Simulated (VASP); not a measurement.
VASP runs on TeO3 (space group C2/m) share one base input (PBEsol GGA, plane waves, VASP's PBE PAW potentials (set 64)) and change the settings named in each case.

**INCAR**
```
# general
SYSTEM  = TeO3
PREC    = Accurate
ENCUT   = 400
LREAL   = F
LASPH   = T   # aspherical one-centre terms

# electronic loop
EDIFF   = 1E-6   # SCF stop (eV)
NELM    = 100
ALGO    = Normal   # blocked Davidson
LMAXMIX = 4   # l cut-off of mixed one-centre charges

# smearing
ISMEAR  = -1   # Fermi-Dirac
SIGMA   = 0.05   # width (eV)

# functional
GGA     = PS   # PBEsol

# ions
ISIF    = 2

# output
LWAVE   = F
LCHARG  = F
```

KPOINTS:
```
Automatic mesh
0
Gamma
4 4 4
0 0 0
```

POSCAR:
```
TeO3
1
    2.5845850000    -4.4741900000     0.0000000000
    2.5845850000     4.4741900000     0.0000000000
   -1.6380010000     0.0000000000     4.8020610000
Te O
2 6
Direct
  0.1664500000   0.8335500000   0.0000000000
  0.8335500000   0.1664500000   0.0000000000
  0.0503100000   0.4290900000   0.7758400000
  0.9496900000   0.5709100000   0.2241600000
  0.5709100000   0.9496900000   0.2241600000
  0.4290900000   0.0503100000   0.7758400000
  0.1912600000   0.1912600000   0.2256400000
  0.8087400000   0.8087400000   0.7743600000
```

POTCAR, in this order: Te O (PBE.64 set). Program: vasp_std.

```csv
change,E(σ→0) (eV/atom),pressure (GPa),largest force (eV/Å),gap on the mesh (eV)
base run,-5.6722,-1.24,0.478,2.30
"GGA removed, POTCAR Te O (LDA.64 set)",-6.0751,-5.18,0.149,2.22
"GGA_COMPAT = .FALSE., LNONCOLLINEAR = .TRUE., LSORBIT = .TRUE., MAGMOM = 0.0 0.0 0.0 0.0 0.0 0.0 0.0 0.0 0.0 0.0 0.0 0.0 0.0 0.0 0.0 0.0 0.0 0.0 0.0 0.0 0.0 0.0 0.0 0.0, program vasp_ncl",-5.6878,-1.18,0.485,2.31
KPOINTS 2×2×2 Γ-centred mesh,-5.6692,-1.12,0.458,2.37
```
 Energies of different potentials or functionals have different zeros.  Unless said otherwise, spin-orbit coupling is left out, though it shifts the bands of the heavy elements here. At 400 eV the pressure can carry a Pulay error.

Left out are runs that ran out of time, are held back, or changed the cell or the kind of run, fixed moments of cells without a moment, rows past the twelfth, gaps on odd meshes, pressures of charged cells and columns that move by less than the noise.

The structure comes from a computed database's TeO3 entry; how it stands against other phases isn't given here. The cell was not relaxed at this level, forces remain on its atoms.
